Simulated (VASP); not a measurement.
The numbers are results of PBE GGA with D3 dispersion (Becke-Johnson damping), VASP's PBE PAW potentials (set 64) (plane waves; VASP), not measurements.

A VASP calculation is set up with these files.

POSCAR:
```
Na
1
   -2.0364408668     2.0364408668     2.0364408668
    2.0364408668    -2.0364408668     2.0364408668
    2.0364408668     2.0364408668    -2.0364408668
Na
1
Direct
  0.0000000000   0.0000000000   0.0000000000
```

**KPOINTS**
```
k-points along high-symmetry lines
15
Line-mode
Reciprocal
  0.000000   0.000000   0.000000 ! GAMMA
  0.500000  -0.500000   0.500000 ! H

  0.500000  -0.500000   0.500000 ! H
  0.000000  -0.000000   0.500000 ! N

  0.000000  -0.000000   0.500000 ! N
  0.000000   0.000000   0.000000 ! GAMMA

  0.000000   0.000000   0.000000 ! GAMMA
  0.250000   0.250000   0.250000 ! P

  0.250000   0.250000   0.250000 ! P
  0.500000  -0.500000   0.500000 ! H

  0.250000   0.250000   0.250000 ! P
  0.000000  -0.000000   0.500000 ! N
```

**INCAR**
```
ALGO = Normal
PREC = Accurate
LORBIT = 11
LWAVE = .FALSE.
ENCUT = 520   ! plane-wave cut-off (eV)
GGA = PE   ! PBE
SYSTEM = Na
EDIFF = 1E-7
ISMEAR = 0
ICHARG = 11   ! fixed density
NELM = 100
IVDW = 12   ! D3, Becke-Johnson
LREAL = .FALSE.   ! projection in real space or not
LCHARG = .FALSE.
LASPH = .TRUE.   ! aspherical one-centre terms
SIGMA = 0.05
```

POTCAR, in this order: Na_pv (PBE.64 set). Program: vasp_std. Read from the step before: CHGCAR.

Output of the run:

File OUTCAR:
```
 ion  position               nearest neighbor table
   1  0.000  0.000  0.000-
  LATTYP: Found a body centered cubic cell.
 ALAT       =     4.0728817336
 Subroutine PRICEL returns:
 Original cell was already a primitive cell.
 Subroutine GETGRP returns: Found 48 space group operations
The static configuration has the point symmetry O_h .
The dynamic configuration has the point symmetry O_h .
 Subroutine INISYM returns: Found 48 space group operations
   k-points           NKPTS =     90   k-points in BZ     NKDIM =     90   number of bands    NBANDS=      7
   number of dos      NEDOS =    301   number of ions     NIONS =      1
   total plane-waves  NPLWV =  21952
   dimension x,y,z NGX =    28 NGY =   28 NGZ =   28
   dimension x,y,z NGXF=    56 NGYF=   56 NGZF=   56
   ions per type =               1
   PREC   = accura    normal or accurate (medium, high low for compatibility)
   ISTART =      0    job   : 0-new  1-cont  2-samecut
   ICHARG =     11    charge: 1-file 2-atom 10-const
   ISPIN  =      1    spin polarized calculation?
   LNONCOLLINEAR =      F non collinear calculations
   LSORBIT =      F    spin-orbit coupling
   INIWAV =      1    electr: 0-lowe 1-rand  2-diag
   ENCUT  =  520.0 eV  38.22 Ry    6.18 a.u.   6.56  6.56  6.56*2*pi/ulx,y,z
   NELM   =    100;   NELMIN=  2; NELMDL= -5     # of ELM steps
   EDIFF  = 0.1E-06   stopping-criterion for ELM
   LREAL  =      F    real-space projection
   NLSPLINE    = F    spline interpolate recip. space projectors
   LMAXMIX     =    2 max onsite mixed and CHGCAR
   VOSKOWN=      0    Vosko Wilk Nusair interpolation
   EDIFFG = 0.1E-05   stopping-criterion for IOM
   NSW    =      0    number of steps for IOM
   NBLOCK =      1;   KBLOCK =      1    inner block; outer block
   IBRION =     -1    ionic relax: 0-MD 1-quasi-New 2-CG
   NFREE  =      0    steps in history (QN), initial steepest desc. (CG)
   ISIF   =      2    stress and relaxation
   ISYM   =      2    0-nonsym 1-usesym 2-fastsym
   TEIN   =    0.0    initial temperature
   TEBEG  =    0.0;   TEEND  =   0.0 temperature during run
   SMASS  =  -3.00    Nose mass-parameter (am)
...
```

### OSZICAR
```
       N       E                     dE             d eps       ncg     rms          rms(c)
DAV:   1     0.199638541355E+02    0.19964E+02   -0.40418E+03  1267   0.868E+02
DAV:   2    -0.104824122717E+01   -0.21012E+02   -0.20991E+02  1323   0.137E+02
DAV:   3    -0.143959726666E+01   -0.39136E+00   -0.39135E+00  1659   0.267E+01
DAV:   4    -0.144209084281E+01   -0.24936E-02   -0.24936E-02  1547   0.187E+00
DAV:   5    -0.144212778062E+01   -0.36938E-04   -0.36938E-04  1610   0.195E-01
DAV:   6    -0.144212870750E+01   -0.92687E-06   -0.92690E-06  1540   0.262E-02
DAV:   7    -0.144212873118E+01   -0.23678E-07   -0.23658E-07  1484   0.370E-03
   1 F= -.16107506E+01 E0= -.16104267E+01  d E =-.647858E-03
```

File OUTCAR:
```
 val. band max:        1.5604180100   @ k =   0.0714   0.0714   0.4286

 cond. band min:       1.5814926470   @ k =   0.1071  -0.1071   0.5000



 k-point     1 :       0.0000    0.0000    0.0000
  band No.  band energies     occupation
      1     -24.2248      2.00000
      2     -24.2248      2.00000
      3     -24.2248      2.00000
      4      -2.8689      2.00000
      5      12.9596      0.00000
      6      12.9596      0.00000
      7      12.9596      0.00000

 k-point     2 :       0.0357   -0.0357    0.0357
  band No.  band energies     occupation
      1     -24.2256      2.00000
      2     -24.2252      2.00000
      3     -24.2252      2.00000
      4      -2.8209      2.00000
      5      12.4368      0.00000
      6      12.4368      0.00000
      7      13.0076      0.00000

 k-point     3 :       0.0714   -0.0714    0.0714
  band No.  band energies     occupation
      1     -24.2280      2.00000
      2     -24.2264      2.00000
      3     -24.2264      2.00000
      4      -2.6770      2.00000
      5      11.5436      0.00000
      6      11.5436      0.00000
      7      11.9035      0.00000

 k-point     4 :       0.1071   -0.1071    0.1071
  band No.  band energies     occupation
      1     -24.2317      2.00000
      2     -24.2284      2.00000
      3     -24.2284      2.00000
      4      -2.4382      2.00000
      5      10.6480      0.00000
      6      10.6480      0.00000
      7      10.8499      0.00000

 k-point     5 :       0.1429   -0.1429    0.1429
  band No.  band energies     occupation
      1     -24.2363      2.00000
      2     -24.2310      2.00000
      3     -24.2310      2.00000
      4      -2.1060      2.00000
      5       9.8123      0.00000
      6       9.8123      0.00000
      7       9.8852      0.00000

 k-point     6 :       0.1786   -0.1786    0.1786
  band No.  band energies     occupation
      1     -24.2412      2.00000
      2     -24.2343      2.00000
...
```

The density is held fixed in this step, so its total energy and stress have no physical meaning. Sodium is a metal: the "val. band max" and "cond. band min" are only the highest filled and lowest empty levels at the sampled k-points of the path, and their distance is no band gap.

The compound is Na in the bcc structure. It was relaxed first, which changed the volume by -13 %. D3 dispersion tends to overbind alkali metals, so this cell is too small.
